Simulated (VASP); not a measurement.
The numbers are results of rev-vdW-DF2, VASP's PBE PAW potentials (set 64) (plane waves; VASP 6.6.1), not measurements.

The input files of a VASP run:

### POSCAR
```
Ag2O
1
    4.7055778966    -0.0000000000     0.0000000000
   -0.0000000000     4.7055778966    -0.0000000000
    0.0000000000    -0.0000000000     4.7055778966
Ag O
4 2
Direct
  0.7500000000   0.2500000000   0.7500000000
  0.2500000000   0.7500000000   0.7500000000
  0.7500000000   0.7500000000   0.2500000000
  0.2500000000   0.2500000000   0.2500000000
  0.0000000000   0.0000000000   0.0000000000
  0.5000000000   0.5000000000   0.5000000000
```

### KPOINTS
```
K-points
0
gamma
  6 6 6
```

### INCAR
```
! general
SYSTEM  =Ag2O
PREC    =Accurate
ENCUT   =520   ! plane-wave cut-off (eV)
LREAL   =.FALSE.
LASPH   =.TRUE.   ! aspherical one-centre terms

! electronic loop
EDIFF   =1E-6   ! SCF stop (eV)
NELM    =100   ! most electronic steps
ALGO    =Normal   ! blocked Davidson
LMAXMIX =4

! smearing
ISMEAR  =1   ! Methfessel-Paxton
SIGMA   =0.1

! functional
GGA     =MK
LUSE_VDW=.TRUE.
AGGAC   =0.0
PARAM1  =0.1234568
PARAM2  =0.7114
ZAB_VDW =-1.8867

! ions
IBRION  =2
NSW     =60   ! most ionic steps
ISIF    =3   ! ions, shape and volume
EDIFFG  =-0.02   ! ionic stop

! output
LWAVE   =.FALSE.
LCHARG  =.FALSE.
```

POTCAR, in this order: Ag O (PBE.64 set). Program: vasp_std.

What VASP printed:

File OUTCAR:
```
 ion  position               nearest neighbor table
   1  0.750  0.250  0.750-   5 2.04   6 2.04   4 3.33   2 3.33   3 3.33   3 3.33   4 3.33   2 3.33
                             3 3.33   3 3.33   2 3.33   4 3.33   4 3.33   2 3.33
   2  0.250  0.750  0.750-   5 2.04   6 2.04   4 3.33   1 3.33   3 3.33   3 3.33   4 3.33   1 3.33
                             4 3.33   4 3.33   1 3.33   3 3.33   3 3.33   1 3.33
   3  0.750  0.750  0.250-   5 2.04   6 2.04   4 3.33   1 3.33   2 3.33   1 3.33   2 3.33   1 3.33
                             4 3.33   1 3.33   2 3.33   4 3.33   2 3.33   4 3.33
   4  0.250  0.250  0.250-   5 2.04   6 2.04   3 3.33   1 3.33   2 3.33   1 3.33   2 3.33   2 3.33
                             3 3.33   2 3.33   1 3.33   3 3.33   1 3.33   3 3.33
   5  0.000  0.000  0.000-   1 2.04   2 2.04   3 2.04   4 2.04
   6  0.500  0.500  0.500-   1 2.04   2 2.04   3 2.04   4 2.04
  LATTYP: Found a simple cubic cell.
 ALAT       =     4.7055778966
 Subroutine PRICEL returns:
 Original cell was already a primitive cell.
 Subroutine GETGRP returns: Found 48 space group operations
The static configuration has the point symmetry T_d .
 The point group associated with its full space group is O_h .
The dynamic configuration has the point symmetry T_d .
 Subroutine INISYM returns: Found 48 space group operations
 Subroutine IBZKPT returns following result:
 Found     20 irreducible k-points:

 Following reciprocal coordinates:
            Coordinates               Weight
  0.000000  0.000000  0.000000      1.000000
  0.166667  0.000000  0.000000      6.000000
  0.333333  0.000000  0.000000      6.000000
  0.500000  0.000000  0.000000      3.000000
  0.166667  0.166667  0.000000     12.000000
  0.333333  0.166667  0.000000     24.000000
  0.500000  0.166667  0.000000     12.000000
  0.333333  0.333333  0.000000     12.000000
  0.500000  0.333333  0.000000     12.000000
  0.500000  0.500000  0.000000      3.000000
  0.166667  0.166667  0.166667      8.000000
  0.333333  0.166667  0.166667     24.000000
  0.500000  0.166667  0.166667     12.000000
  0.333333  0.333333  0.166667     24.000000
  0.500000  0.333333  0.166667     24.000000
  0.500000  0.500000  0.166667      6.000000
  0.333333  0.333333  0.333333      8.000000
  0.500000  0.333333  0.333333     12.000000
  0.500000  0.500000  0.333333      6.000000
  0.500000  0.500000  0.500000      1.000000
   k-points           NKPTS =     20   k-points in BZ     NKDIM =     20   number of bands    NBANDS=     33
   number of dos      NEDOS =    301   number of ions     NIONS =      6
   total plane-waves  NPLWV =  46656
   dimension x,y,z NGX =    36 NGY =   36 NGZ =   36
   dimension x,y,z NGXF=    72 NGYF=   72 NGZF=   72
   ions per type =               4   2
   PREC   = accura    normal or accurate (medium, high low for compatibility)
   ISTART =      0    job   : 0-new  1-cont  2-samecut
   ICHARG =      2    charge: 1-file 2-atom 10-const
   ISPIN  =      1    spin polarized calculation?
   LNONCOLLINEAR =      F non collinear calculations
   LSORBIT =      F    spin-orbit coupling
   INIWAV =      1    electr: 0-lowe 1-rand  2-diag
   ENCUT  =  520.0 eV  38.22 Ry    6.18 a.u.   8.75  8.75  8.75*2*pi/ulx,y,z
   NELM   =    100;   NELMIN=  2; NELMDL= -5     # of ELM steps
   EDIFF  = 0.1E-05   stopping-criterion for ELM
   LREAL  =      F    real-space projection
   NLSPLINE    = F    spline interpolate recip. space projectors
   LMAXMIX     =    4 max onsite mixed and CHGCAR
   VOSKOWN=      0    Vosko Wilk Nusair interpolation
   EDIFFG = -.2E-01   stopping-criterion for IOM
   NSW    =     60    number of steps for IOM
   NBLOCK =      1;   KBLOCK =     60    inner block; outer block
   IBRION =      2    ionic relax: 0-MD 1-quasi-New 2-CG
   NFREE  =      1    steps in history (QN), initial steepest desc. (CG)
   ISIF   =      3    stress and relaxation
   ISYM   =      2    0-nonsym 1-usesym 2-fastsym
   TEIN   =    0.0    initial temperature
   TEBEG  =    0.0;   TEEND  =   0.0 temperature during run
   SMASS  =  -3.00    Nose mass-parameter (am)
...
```

### OSZICAR
```
       N       E                     dE             d eps       ncg     rms          rms(c)
DAV:   1     0.407982640002E+03    0.40798E+03   -0.29063E+04  1320   0.164E+03
DAV:   2     0.116173822443E+02   -0.39637E+03   -0.38392E+03  1443   0.368E+02
DAV:   3    -0.118224026804E+02   -0.23440E+02   -0.23154E+02  1523   0.873E+01
DAV:   4    -0.121450073891E+02   -0.32260E+00   -0.32183E+00  1392   0.108E+01
DAV:   5    -0.121482328237E+02   -0.32254E-02   -0.32246E-02  1556   0.106E+00    0.221E+01
DAV:   6    -0.823116912776E+01    0.39171E+01   -0.25423E+01  1612   0.379E+01    0.128E+01
DAV:   7    -0.796217364942E+01    0.26900E+00   -0.23722E+00  1452   0.127E+01    0.925E+00
DAV:   8    -0.807763241158E+01   -0.11546E+00   -0.16237E+00  1412   0.685E+00    0.419E+00
DAV:   9    -0.794121524742E+01    0.13642E+00   -0.40822E-01  1688   0.406E+00    0.104E+00
DAV:  10    -0.793895342936E+01    0.22618E-02   -0.47414E-02  1337   0.123E+00    0.201E-01
DAV:  11    -0.793904217555E+01   -0.88746E-04   -0.77878E-04  1545   0.168E-01    0.152E-01
DAV:  12    -0.793906995522E+01   -0.27780E-04   -0.13256E-04  1408   0.944E-02    0.535E-02
DAV:  13    -0.793904060877E+01    0.29346E-04   -0.13512E-04  1924   0.907E-02    0.123E-02
DAV:  14    -0.793904174197E+01   -0.11332E-05   -0.13487E-05  1330   0.239E-02    0.107E-02
DAV:  15    -0.793904129374E+01    0.44823E-06   -0.25075E-06  1093   0.922E-03
   1 F= -.79390413E+01 E0= -.79392233E+01  d E =-.793904E+01
       N       E                     dE             d eps       ncg     rms          rms(c)
DAV:   1    -0.946752922421E+01   -0.15285E+01   -0.25386E+01  1402   0.396E+01    0.906E+00
DAV:   2    -0.801536878649E+01    0.14522E+01   -0.64268E+00  1523   0.165E+01    0.378E+00
DAV:   3    -0.797657380360E+01    0.38795E-01   -0.15093E-01  1776   0.351E+00    0.260E+00
DAV:   4    -0.796920980532E+01    0.73640E-02   -0.25372E-02  1507   0.112E+00    0.136E+00
DAV:   5    -0.796569020568E+01    0.35196E-02   -0.47271E-03  1391   0.620E-01    0.103E-01
DAV:   6    -0.796564327282E+01    0.46933E-04   -0.21441E-03  1481   0.258E-01    0.683E-02
DAV:   7    -0.796563102844E+01    0.12244E-04   -0.12395E-04  1457   0.626E-02    0.162E-02
DAV:   8    -0.796563164713E+01   -0.61869E-06   -0.94534E-06  1337   0.202E-02
   2 F= -.79656316E+01 E0= -.79657849E+01  d E =-.265904E-01
       N       E                     dE             d eps       ncg     rms          rms(c)
DAV:   1    -0.807078141487E+01   -0.10515E+00   -0.16865E+00  1434   0.101E+01    0.223E+00
DAV:   2    -0.797146867830E+01    0.99313E-01   -0.46111E-01  1531   0.450E+00    0.846E-01
DAV:   3    -0.796967187896E+01    0.17968E-02   -0.64060E-03  1640   0.672E-01    0.549E-01
DAV:   4    -0.796917419064E+01    0.49769E-03   -0.11965E-03  1385   0.249E-01    0.231E-01
DAV:   5    -0.796905304850E+01    0.12114E-03   -0.19352E-04  1452   0.135E-01    0.156E-02
DAV:   6    -0.796905449676E+01   -0.14483E-05   -0.64434E-05  1489   0.450E-02    0.127E-02
DAV:   7    -0.796905466426E+01   -0.16750E-06   -0.59757E-06  1228   0.138E-02
   3 F= -.79690547E+01 E0= -.79692134E+01  d E =-.300134E-01
```

OUTCAR:
```
------------------------ aborting loop because EDIFF is reached ----------------------------------------
  FORCE on cell =-STRESS in cart. coord.  units (eV):
  Direction    XX          YY          ZZ          XY          YZ          ZX
  --------------------------------------------------------------------------------------
  Total        0.0033935      0.0033935      0.0033935      0.0000000      0.0000000      0.0000000
  in kB        0.0504890      0.0504890      0.0504890      0.0000000      0.0000000      0.0000000
  external PRESSURE =       0.0504890 kB  Pullay stress =       0.0000000 kB
  volume of cell :      107.69
      direct lattice vectors                 reciprocal lattice vectors
     4.757589357  0.000000000  0.000000000     0.210190482 -0.000000000 -0.000000000
     0.000000000  4.757589357 -0.000000000    -0.000000000  0.210190482 -0.000000000
     0.000000000  0.000000000  4.757589357    -0.000000000  0.000000000  0.210190482
  FREE ENERGIE OF THE ION-ELECTRON SYSTEM (eV)
  ---------------------------------------------------
  free  energy   TOTEN  =        -7.9690546643 eV

  energy  without entropy=       -7.9695308404  energy(sigma->0) =       -7.96921339

 reached required accuracy - stopping structural energy minimisation
```
(Selected blocks of OUTCAR.)

File CONTCAR:
```
Ag2O
   1.00000000000000
     4.7575893565987020    0.0000000000000000    0.0000000000000000
     0.0000000000000000    4.7575893565987020   -0.0000000000000000
     0.0000000000000000    0.0000000000000000    4.7575893565987020
  Ag              O
     4     2
Direct
     0.7500000000000000    0.2500000000000000    0.7500000000000000
     0.2500000000000000    0.7500000000000000    0.7500000000000000
     0.7500000000000000    0.7500000000000000    0.2500000000000000
     0.2500000000000000    0.2500000000000000    0.2500000000000000
     0.0000000000000000    0.0000000000000000    0.0000000000000000
     0.5000000000000000    0.5000000000000000    0.5000000000000000
```

Energy and stress use the plane-wave basis of the starting cell.

The compound is Ag2O in the cuprite structure. This run relaxes it. Symmetry was kept, so distortions that lower it aren't found. The start is the result of an earlier pass.
